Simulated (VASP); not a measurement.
Computed with LDA (Ceperley-Alder, Perdew-Zunger), VASP's LDA PAW potentials (set 64) (plane waves; VASP 6.6.1).

A VASP calculation is set up with these files.

**POSCAR**
```
Re
1
    0.0000000000     1.9750000000     1.9750000000
    1.9750000000     0.0000000000     1.9750000000
    1.9750000000     1.9750000000     0.0000000000
Re
1
Direct
  0.0000000000   0.0000000000   0.0000000000
```

**KPOINTS**
```
Automatic mesh
0
gamma
 10 10 10
```

**INCAR**
```
SYSTEM = Re
PREC = Accurate; ENCUT = 300; LREAL = .False.
LASPH = .True.
EDIFF = 1E-8; NELM = 100; ALGO = Normal
LMAXMIX = 6
ISMEAR = -1; SIGMA = 0.05
IBRION = 8; NSW = 1; ISIF = 2
LWAVE = .False.; LCHARG = .False.
LEPSILON = .False.
```

POTCAR, in this order: Re (LDA.64 set). Program: vasp_std.

### Question
What will the output report for the number of irreducible k-points (NKPTS), largest plane-wave count, number of space-group operations, FFT grid (NGX, NGY, NGZ)?

### Answer

```json
{
 "number of irreducible k-points (NKPTS)": "47",
 "largest_plane_wave_count": "194",
 "number_of_space_group_operations": "48",
 "FFT grid (NGX, NGY, NGZ)": "16 × 16 × 16"
}
```

The cell is face-centred cubic, whereas rhenium's stable phase is hexagonal close-packed. The structure comes from a Re entry of the Crystallography Open Database listed as measured, whose conditions weren't checked. The cell was not relaxed at this level. The run is one of a series of settings (EDIFF = 1E-8, IBRION = 8, LEPSILON = .FALSE., NSW = 1 against the base run), some of them coarse on purpose.
